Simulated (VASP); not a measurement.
# LaAs (F-43m) in VASP: single point with r2SCAN

Aim: the single point of LaAs with r2SCAN.

All numbers are computed with VASP 6.6.1; they aren't measurements. Logs are shortened: lines on timing, memory, paths and dates and some standing lists are left out, and cuts for length are marked.

## (1) Starting point

Symmetry: F-43m, No. 216, cubic system. The conventional cell has a = 6.800 Å, b = 6.800 Å, c = 6.800 Å, α = 90.00°, β = 90.00°, γ = 90.00°. Around La (site symmetry -43m) lie 4 As at 2.94 Å. As (site symmetry -43m) is surrounded by 4 La at 2.94 Å.

The cell was built by a generator and needn't be a form met in nature.

## (2) Single point, r2SCAN

Contents of POSCAR:

```
LaAs
1.0
    0.0000000000      3.4001315601      3.4001315601
    3.4001315601      0.0000000000      3.4001315601
    3.4001315601      3.4001315601      0.0000000000
La As
1 1
Direct
    0.0000000000      0.0000000000      0.0000000000
    0.2500000000      0.2500000000      0.2500000000
```

Contents of INCAR.step1:

```
SYSTEM = LaAs
PREC = Accurate ; ENCUT = 520
ISMEAR = 0 ; SIGMA = 0.01
LREAL = .FALSE. ; LASPH = .TRUE.
NELM = 100 ; NBANDS = 15
GGA = PE ; ALGO = Normal
EDIFF = 1E-4 ; LWAVE = .TRUE.
LCHARG = .FALSE.
```

Contents of INCAR.step2:

```
SYSTEM = LaAs
PREC = Accurate ; ENCUT = 520
EDIFF = 1E-7 ; ISMEAR = 0
SIGMA = 0.01 ; LREAL = .FALSE.
LASPH = .TRUE. ; NELM = 100
ALGO = Normal ; ISIF = 2
LWAVE = .FALSE. ; LCHARG = .FALSE.
METAGGA = R2SCAN ; LMIXTAU = .TRUE.
NBANDS = 15 ; ISTART = 1
```

Contents of KPOINTS:

```
regular mesh
0
G
  4 4 4
  0 0 0
```

Potentials or basis: VASP PAW PBE potentials, release 64 (La, As).

Run with:

```sh
$ cat potpaw_PBE.64/La/POTCAR potpaw_PBE.64/As/POTCAR > POTCAR
$ cp INCAR.step1 INCAR
$ mpirun -np 1 vasp_std > vasp.out
$ cp INCAR.step2 INCAR
$ mpirun -np 1 vasp_std > vasp.out
```

OUTCAR:

```text
SYSTEM = LaAs
   PREC = Accurate
   ENCUT = 520
   EDIFF = 1E-7
   ISMEAR = 0
   LREAL = .FALSE.
   LASPH = .TRUE.
   NELM = 100
   ISIF = 2
   METAGGA = R2SCAN
   ISTART = 1

 ion  position               nearest neighbor table
   1  0.000  0.000  0.000-   2 2.94   2 2.94   2 2.94   2 2.94
   2  0.250  0.250  0.250-   1 2.94   1 2.94   1 2.94   1 2.94

  LATTYP: Found a face centered cubic cell.
 ALAT       =     6.8002631202

  Lattice vectors:

 A1 = (   0.0000000000,   3.4001315601,   3.4001315601)
 A2 = (   3.4001315601,   0.0000000000,   3.4001315601)
 A3 = (   3.4001315601,   3.4001315601,   0.0000000000)

Analysis of symmetry for initial positions (statically):
=====================================================================
 Subroutine PRICEL returns:
 Original cell was already a primitive cell.

 Routine SETGRP: Setting up the symmetry group for a
 face centered cubic supercell.

 Subroutine GETGRP returns: Found 24 space group operations
 (whereof 24 operations were pure point group operations)
 out of a pool of 48 trial point group operations.

The static configuration has the point symmetry T_d .

Analysis of symmetry for dynamics (positions and initial velocities):
=====================================================================
 Subroutine PRICEL returns:
 Original cell was already a primitive cell.

 Routine SETGRP: Setting up the symmetry group for a
 face centered cubic supercell.

 Subroutine GETGRP returns: Found 24 space group operations
 (whereof 24 operations were pure point group operations)
 out of a pool of 48 trial point group operations.

The dynamic configuration has the point symmetry T_d .

 Subroutine INISYM returns: Found 24 space group operations
 (whereof 24 operations are pure point group operations),
 and found     1 'primitive' translations

----------------------------------------------------------------------------------------

                                     Primitive cell

  volume of cell :      78.6171

  direct lattice vectors                    reciprocal lattice vectors
     0.000000000  3.400131560  3.400131560    -0.147053133  0.147053133  0.147053133
     3.400131560  0.000000000  3.400131560     0.147053133 -0.147053133  0.147053133
     3.400131560  3.400131560  0.000000000     0.147053133  0.147053133 -0.147053133

  length of vectors
     4.808512166  4.808512166  4.808512166     0.254703499  0.254703499  0.254703499

  position of ions in fractional coordinates (direct lattice)
     0.000000000  0.000000000  0.000000000
     0.250000000  0.250000000  0.250000000

[... 72 lines left out ...]
   EMIN   =  10.00;   EMAX   =-10.00  energy-range for DOS
   EFERMI =   0.00;   METHOD = LEGACY
   ISMEAR =     0;   SIGMA  =   0.01  broadening in eV -4-tet -1-fermi 0-gaus
   EFERMI_NEDOS =   21; number of points for ismear=-14 and -15
   IALGO  =     38    algorithm
   IMIX   =      4    mixing-type and parameters
     AMIX     =   0.40;   BMIX     =  1.00
     AMIX_MAG =   1.60;   BMIX_MAG =  1.00
  volume/ion in A,a.u.               =      39.31       265.27
  Fermi-wavevector in a.u.,A,eV,Ry     =   0.962962  1.819734 12.616623  0.927296
  Thomas-Fermi vector in A             =   2.092466
   LORBIT       =      0    0 simple, 1 ext, 2 COOP (PROOUT), +10 PAW based schemes
   METAGGA = R2SCAN    functional components
   LHFCALC =     F    Hartree Fock is set to
   AEXX    =    0.0000 exact exchange contribution
   IVDW    =     0    specifies the selected vdW correction
   LEPSILON=     F    determine dielectric tensor
   LRPA    =     F    only Hartree local field effects (RPA)
 non-spin polarized calculation
 Gauss-broadening in eV      SIGMA  =   0.01
  energy-cutoff  :      520.00
  volume of cell :       78.62
 maximum number of plane-waves:      2148
   NGX = 17   NGY = 17   NGZ = 17

 number of electron      15.9999999 magnetization

 Free energy of the ion-electron system (eV)
  ---------------------------------------------------
  ext. energy  EPLUGINS =         0.00000000
  ---------------------------------------------------
  free energy    TOTEN  =       -47.12186806 eV

  energy without entropy =      -47.12186806  energy(sigma->0) =      -47.12186806

 E-fermi :   3.2021     XC(G=0):  -8.5119

 val. band max:        3.0609527143   @ k =  -0.2500   0.5000   0.2500
 cond. band min:       4.7448399118   @ k =  -0.2500   0.5000   0.2500
 fundamental gap:      1.6838871975
 Fermi energy:         3.2021350688

 k-point     1 :       0.0000    0.0000    0.0000
  band No.  band energies     occupation
      1     -30.0767      2.00000
      2     -13.2976      2.00000
      3     -13.2976      2.00000
      4     -13.2976      2.00000
      5      -6.2709      2.00000
      6       1.8737      2.00000
      7       1.8737      2.00000
      8       1.8737      2.00000
      9       5.0405      0.00000
     10       6.1864      0.00000
     11       6.1864      0.00000
     12       6.1864      0.00000
     13       6.3617      0.00000
     14       6.3617      0.00000
[... 113 lines left out ...]
      2     -13.5554      2.00000
      3     -13.4105      2.00000
      4     -13.3769      2.00000
      5      -5.5903      2.00000
      6       1.9320      2.00000
      7       2.1140      2.00000
      8       3.0610      2.00000
      9       4.7448      0.00000
     10       5.9095      0.00000
     11       6.1052      0.00000
     12       6.1873      0.00000
     13       6.2626      0.00000
     14       6.3375      0.00000
     15       6.4299      0.00000

------------------------ aborting loop because EDIFF is reached ----------------------------------------

  FORCE on cell =-STRESS in cart. coord.  units (eV):
  Direction    XX          YY          ZZ          XY          YZ          ZX
  --------------------------------------------------------------------------------------
  -------------------------------------------------------------------------------------
  Total       -0.0492832     -0.0492832     -0.0492832     -0.0000000      0.0000000      0.0000000
  in kB       -1.0043673     -1.0043673     -1.0043673     -0.0000000      0.0000000      0.0000000
  external PRESSURE =      -1.0043673 kB  Pullay stress =       0.0000000 kB

 VOLUME and BASIS-vectors are now :
 -----------------------------------------------------------------------------
  energy-cutoff  :      520.00
  volume of cell :       78.62
      direct lattice vectors                 reciprocal lattice vectors
     0.000000000  3.400131560  3.400131560    -0.147053133  0.147053133  0.147053133
     3.400131560  0.000000000  3.400131560     0.147053133 -0.147053133  0.147053133
     3.400131560  3.400131560  0.000000000     0.147053133  0.147053133 -0.147053133

 POSITION                                       TOTAL-FORCE (eV/Angst)
 -----------------------------------------------------------------------------------
      0.00000      0.00000      0.00000         0.000000      0.000000      0.000000
      1.70007      1.70007      1.70007        -0.000000     -0.000000     -0.000000
 -----------------------------------------------------------------------------------
    total drift:                                0.000000      0.000000      0.000000

  FREE ENERGIE OF THE ION-ELECTRON SYSTEM (eV)
  ---------------------------------------------------
  free  energy   TOTEN  =       -47.1218680591 eV

  energy  without entropy=      -47.1218680591  energy(sigma->0) =      -47.12186806
```

It took 87 s on 1 thread of AMD EPYC 7R43 (Zen 3), shared host; peak memory 0.19 GiB.

Results:

```
Free energy            : -47.1219 eV
Pressure               : -0.1 GPa
Band gap on the k mesh : 1.68 eV, direct
```

Levels at points of the mesh, in eV from the valence-band top:
| k point | band 4 | band 5 | band 6 | band 7 | band 8 | band 9 | band 10 | band 11 | band 12 | band 13 |
| --- | --- | --- | --- | --- | --- | --- | --- | --- | --- | --- |
| (0.00, 0.00, 0.00) | -16.36 | -9.33 | -1.19 | -1.19 | -1.19 | 1.98 | 3.13 | 3.13 | 3.13 | 3.30 |
| (0.50, 0.00, 0.00) | -16.39 | -8.83 | -1.16 | -0.79 | -0.79 | 2.73 | 2.99 | 2.99 | 2.99 | 3.25 |
| (0.50, 0.50, 0.00) | -16.44 | -8.66 | -1.86 | -0.02 | -0.02 | 1.77 | 2.91 | 3.08 | 3.16 | 3.16 |

Caveat: the PAW data sets were made with another functional, which shifts forces and pressure a little; spin-orbit coupling is left out, which moves the levels of the heavy elements. A k mesh can miss the band edges.
